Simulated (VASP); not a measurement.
# MgPd (P6_3mc) in VASP: single point with PBE

Aim: the single point of MgPd with PBE.

Program: VASP 6.6.1. These are calculated values, not measurements. Logs are shortened: lines on timing, memory, paths and dates and some standing lists are left out, and cuts for length are marked.

## (1) The cell of the first run

The structure is hexagonal, space group P6_3mc (No. 186). Conventional cell: a = 3.002 Å, b = 3.002 Å, c = 9.177 Å, α = 90.00°, β = 90.00°, γ = 120.00°. Within 3.4 Å of Mg (site symmetry 3m) lie 4 Pd at 2.57 to 2.66 Å and 6 Mg at 3.00 Å. Pd (site symmetry 3m) has 4 Mg at 2.57 to 2.66 Å and 6 Pd at 3.00 Å within 3.4 Å.

## (2) Single point, PBE

INCAR

```
PREC = Accurate
ENCUT = 600
EDIFF = 1E-6
ISMEAR = -1
SIGMA = 0.05
LREAL = False
LASPH = True
NELM = 120
ALGO = Normal
ISIF = 2
LWAVE = False
LCHARG = False
GGA = PE
NBANDS = 20
GGA_COMPAT = False
```

KPOINTS

```
Automatic mesh
0
Gamma
  6 6 4
```

POSCAR

```
MgPd
1.0
    3.0016232091      0.0000000000      0.0000000000
   -1.5008116045      2.5994819516      0.0000000000
    0.0000000000      0.0000000000      9.1772940616
Mg Pd
2 2
Direct
    0.3333333333      0.6666666667      0.0474670761
    0.6666666667      0.3333333333      0.5474670761
    0.3333333333      0.6666666667      0.3275329239
    0.6666666667      0.3333333333      0.8275329239
```

Potentials or basis: VASP PAW PBE potentials, release 64 (Mg, Pd).

Launch:

```sh
$ cat potpaw_PBE.64/Mg/POTCAR potpaw_PBE.64/Pd/POTCAR > POTCAR
$ mpirun -np 1 vasp_std > vasp.out
```

OUTCAR:

```text
PREC = Accurate
   ENCUT = 600
   EDIFF = 1E-6
   ISMEAR = -1
   LREAL = False
   LASPH = True
   NELM = 120
   ISIF = 2
   GGA = PE

 ion  position               nearest neighbor table
   1  0.333  0.667  0.047-   3 2.57   4 2.66   4 2.66   4 2.66
   2  0.667  0.333  0.547-   4 2.57   3 2.66   3 2.66   3 2.66
   3  0.333  0.667  0.328-   1 2.57   2 2.66   2 2.66   2 2.66
   4  0.667  0.333  0.828-   2 2.57   1 2.66   1 2.66   1 2.66

  LATTYP: Found a hexagonal cell.
 ALAT       =     3.0016232091
 C/A-ratio  =     3.0574437304

  Lattice vectors:

 A1 = (   3.0016232091,   0.0000000000,   0.0000000000)
 A2 = (  -1.5008116045,   2.5994819516,   0.0000000000)
 A3 = (   0.0000000000,   0.0000000000,   9.1772940616)

Analysis of symmetry for initial positions (statically):
=====================================================================
 Subroutine PRICEL returns:
 Original cell was already a primitive cell.

 Routine SETGRP: Setting up the symmetry group for a
 hexagonal supercell.

 Subroutine GETGRP returns: Found 12 space group operations
 (whereof  6 operations were pure point group operations)
 out of a pool of 24 trial point group operations.

The static configuration has the point symmetry C_3v.
 The point group associated with its full space group is C_6v.

Analysis of symmetry for dynamics (positions and initial velocities):
=====================================================================
 Subroutine PRICEL returns:
 Original cell was already a primitive cell.

 Routine SETGRP: Setting up the symmetry group for a
 hexagonal supercell.

 Subroutine GETGRP returns: Found 12 space group operations
 (whereof  6 operations were pure point group operations)
 out of a pool of 24 trial point group operations.

The dynamic configuration has the point symmetry C_3v.
 The point group associated with its full space group is C_6v.

 Subroutine INISYM returns: Found 12 space group operations
 (whereof  6 operations are pure point group operations),
 and found     1 'primitive' translations

----------------------------------------------------------------------------------------

                                     Primitive cell

  volume of cell :      71.6074

  direct lattice vectors                    reciprocal lattice vectors
     3.001623209  0.000000000  0.000000000     0.333153074  0.192346017  0.000000000
    -1.500811604  2.599481952  0.000000000     0.000000000  0.384692034  0.000000000
     0.000000000  0.000000000  9.177294062     0.000000000  0.000000000  0.108964581

  length of vectors
     3.001623209  3.001623209  9.177294062     0.384692034  0.384692034  0.108964581

  position of ions in fractional coordinates (direct lattice)
     0.333333333  0.666666667  0.047467076
     0.666666667  0.333333333  0.547467076
     0.333333333  0.666666667  0.327532924
     0.666666667  0.333333333  0.827532924

  ion indices of the primitive-cell ions
   primitive index   ion index
                 1           1
                 2           2
                 3           3
                 4           4

----------------------------------------------------------------------------------------

 KPOINTS: Automatic mesh

Automatic generation of k-mesh.
 Grid dimensions read from file:
 generate k-points for:    6    6    4

 Generating k-lattice:

  Cartesian coordinates                     Fractional coordinates (reciprocal lattice)
     0.055525512  0.032057670  0.000000000     0.166666667 -0.000000000  0.000000000
     0.000000000  0.064115339  0.000000000     0.000000000  0.166666667  0.000000000
     0.000000000  0.000000000  0.027241145     0.000000000  0.000000000  0.250000000

  Length of vectors
     0.064115339  0.064115339  0.027241145

  Shift w.r.t. Gamma in fractional coordinates (k-lattice)
     0.000000000  0.000000000  0.000000000

 Subroutine IBZKPT returns following result:
 ===========================================

 Found     21 irreducible k-points:

 Following reciprocal coordinates:
            Coordinates               Weight
  0.000000  0.000000  0.000000      1.000000
  0.166667 -0.000000  0.000000      6.000000
  0.333333 -0.000000  0.000000      6.000000
  0.500000  0.000000  0.000000      3.000000
  0.166667  0.166667  0.000000      6.000000
  0.333333  0.166667  0.000000     12.000000
[... 13 lines left out ...]
  0.333333  0.166667  0.500000     12.000000
  0.333333  0.333333  0.500000      2.000000
   k-points           NKPTS =     21   k-points in BZ     NKDIM =     21   number of bands    NBANDS=     20
   number of dos      NEDOS =    301   number of ions     NIONS =      4
   total plane-waves  NPLWV =  46080
   dimension x,y,z NGX =    24 NGY =   24 NGZ =   80
   dimension x,y,z NGXF=    48 NGYF=   48 NGZF=  160
   ions per type =               2   2
   NGX,Y,Z   is equivalent  to a cutoff of  13.29, 13.29, 14.49 a.u.
   NGXF,Y,Z  is equivalent  to a cutoff of  26.58, 26.58, 28.98 a.u.
 SYSTEM =  unknown system
   PREC   = accura    normal or accurate (medium, high low for compatibility)
   ISTART =      0    job   : 0-new  1-cont  2-samecut
   ICHARG =      2    charge: 1-file 2-atom 10-const
   ISPIN  =      1    spin polarized calculation?
   LNONCOLLINEAR =      F non collinear calculations
   LSORBIT =      F    spin-orbit coupling
   LASPH  =      T    aspherical Exc in radial PAW
   ENCUT  =  600.0 eV  44.10 Ry    6.64 a.u.   5.99  5.99 18.33*2*pi/ulx,y,z
   NELM   =    120;   NELMIN=  2; NELMDL= -5     # of ELM steps
   EDIFF  = 0.1E-05   stopping-criterion for ELM
   LREAL  =      F    real-space projection
   EDIFFG = 0.1E-04   stopping-criterion for IOM
   NSW    =      0    number of steps for IOM
   IBRION =     -1    ionic relax: 0-MD 1-quasi-New 2-CG
   NFREE  =      0    steps in history (QN), initial steepest desc. (CG)
   ISIF   =      2    stress and relaxation
   ISYM   =      2    0-nonsym 1-usesym 2-fastsym
   POTIM  = 0.5000    time-step for ionic-motion
   TEBEG  =    0.0;   TEEND  =   0.0 temperature during run
   PSTRESS=    0.0 pullay stress
   NELECT =      24.0000    total number of electrons
   NUPDOWN=      -1.0000    fix difference up-down
   EMIN   =  10.00;   EMAX   =-10.00  energy-range for DOS
   EFERMI =   0.00;   METHOD = LEGACY
   ISMEAR =    -1;   SIGMA  =   0.05  broadening in eV -4-tet -1-fermi 0-gaus
   EFERMI_NEDOS =   21; number of points for ismear=-14 and -15
   IALGO  =     38    algorithm
   IMIX   =      4    mixing-type and parameters
     AMIX     =   0.40;   BMIX     =  1.00
     AMIX_MAG =   1.60;   BMIX_MAG =  1.00
  volume/ion in A,a.u.               =      17.90       120.81
  Fermi-wavevector in a.u.,A,eV,Ry     =   1.137172  2.148943 17.594502  1.293159
  Thomas-Fermi vector in A             =   2.273877
   LORBIT       =      0    0 simple, 1 ext, 2 COOP (PROOUT), +10 PAW based schemes
   GGA     = PE    functional components
   LHFCALC =     F    Hartree Fock is set to
   AEXX    =    0.0000 exact exchange contribution
   IVDW    =     0    specifies the selected vdW correction
   LEPSILON=     F    determine dielectric tensor
   LRPA    =     F    only Hartree local field effects (RPA)
 non-spin polarized calculation
  energy-cutoff  :      600.00
  volume of cell :       71.61
 maximum number of plane-waves:      2430
 NGX is ok and might be reduce to    24
   NGX = 11   NGY = 11   NGZ = 37

 number of electron      23.9999995 magnetization

 Free energy of the ion-electron system (eV)
  ---------------------------------------------------
  ext. energy  EPLUGINS =         0.00000000
  ---------------------------------------------------
  free energy    TOTEN  =       -14.46123290 eV

  energy without entropy =      -14.42602441  energy(sigma->0) =      -14.44362865

 E-fermi :   5.5689     XC(G=0): -10.5656

 val. band max:        5.5483119372   @ k =   0.3333   0.1667   0.5000
 cond. band min:       5.6691236765   @ k =   0.3333   0.1667   0.2500
 fundamental gap:      0.1208117393
 Fermi energy:         5.5688843420

 k-point     1 :       0.0000    0.0000    0.0000
  band No.  band energies     occupation
      1      -1.4812      2.00000
      2       0.0175      2.00000
      3       0.8365      2.00000
      4       1.6351      2.00000
      5       2.4114      2.00000
      6       3.2616      2.00000
[... 12 lines left out ...]
     19      19.1800      0.00000
     20      19.3742      0.00000

 k-point     2 :       0.1667   -0.0000    0.0000
  band No.  band energies     occupation
      1      -0.8571      2.00000
      2       0.4794      2.00000
      3       1.4427      2.00000
      4       2.0020      2.00000
      5       2.5501      2.00000
      6       3.0395      2.00000
[... 12 lines left out ...]
     19      17.2061      0.00000
     20      17.9811      0.00000

 k-point     3 :       0.3333   -0.0000    0.0000
  band No.  band energies     occupation
      1       0.7318      2.00000
      2       1.2845      2.00000
      3       1.9526      2.00000
      4       2.1504      2.00000
      5       2.3242      2.00000
      6       2.7951      2.00000
[... 12 lines left out ...]
     19      15.4522      0.00000
     20      15.6369      0.00000

 k-point     4 :       0.5000    0.0000    0.0000
  band No.  band energies     occupation
      1       1.6165      2.00000
      2       1.6801      2.00000
      3       1.7202      2.00000
      4       1.9289      2.00000
      5       2.4410      2.00000
      6       2.6942      2.00000
[... 360 lines left out ...]
 k-point    20 :       0.3333    0.1667    0.5000
  band No.  band energies     occupation
      1       1.7317      2.00000
      2       1.7317      2.00000
      3       2.2495      2.00000
      4       2.2495      2.00000
      5       2.6855      2.00000
      6       2.6855      2.00000
[... 12 lines left out ...]
     19      12.8860      0.00000
     20      12.8860      0.00000

 k-point    21 :       0.3333    0.3333    0.5000
  band No.  band energies     occupation
      1       2.3559      2.00000
      2       2.3559      2.00000
      3       2.4274      2.00000
      4       2.4274      2.00000
      5       2.8267      2.00000
      6       2.8267      2.00000
[... 12 lines left out ...]
     19      12.0199      0.00000
     20      12.0199      0.00000

------------------------ aborting loop because EDIFF is reached ----------------------------------------

  FORCE on cell =-STRESS in cart. coord.  units (eV):
  Direction    XX          YY          ZZ          XY          YZ          ZX
  --------------------------------------------------------------------------------------
  -------------------------------------------------------------------------------------
  Total       -0.0562526     -0.0562526     -0.0001133     -0.0000000     -0.0000000      0.0000000
  in kB       -1.2586217     -1.2586217     -0.0025360     -0.0000000     -0.0000000      0.0000000
  external PRESSURE =      -0.8399265 kB  Pullay stress =       0.0000000 kB

 VOLUME and BASIS-vectors are now :
 -----------------------------------------------------------------------------
  energy-cutoff  :      600.00
  volume of cell :       71.61
      direct lattice vectors                 reciprocal lattice vectors
     3.001623209  0.000000000  0.000000000     0.333153074  0.192346017  0.000000000
    -1.500811604  2.599481952  0.000000000     0.000000000  0.384692034  0.000000000
     0.000000000  0.000000000  9.177294062     0.000000000  0.000000000  0.108964581

 POSITION                                       TOTAL-FORCE (eV/Angst)
 -----------------------------------------------------------------------------------
     -0.00000      1.73299      0.43562         0.000000      0.000000      0.001185
      1.50081      0.86649      5.02427         0.000000     -0.000000      0.001185
     -0.00000      1.73299      3.00587        -0.000000     -0.000000     -0.001185
      1.50081      0.86649      7.59451         0.000000      0.000000     -0.001185
 -----------------------------------------------------------------------------------
    total drift:                               -0.000000      0.000000     -0.000566

  FREE ENERGIE OF THE ION-ELECTRON SYSTEM (eV)
  ---------------------------------------------------
  free  energy   TOTEN  =       -14.4612328962 eV

  energy  without entropy=      -14.4260244115  energy(sigma->0) =      -14.44362865
```

Run time: 16 s. Hardware: 1 thread of Intel Xeon 8481C, shared host; peak memory 0.22 GiB.

What came out:

```yaml
Free_energy: -14.4612 eV
Pressure: -0.1 GPa
Band_gap_on_the_k_mesh: zero (bands 12 and 13 overlap by 3.37 eV)
```

Caveat: the k points lie up to 0.40 Å⁻¹ apart, too coarse for converged energies and pressures of a metal.

The gap in the log of VASP goes by the Fermi energy; the results here count the filled bands.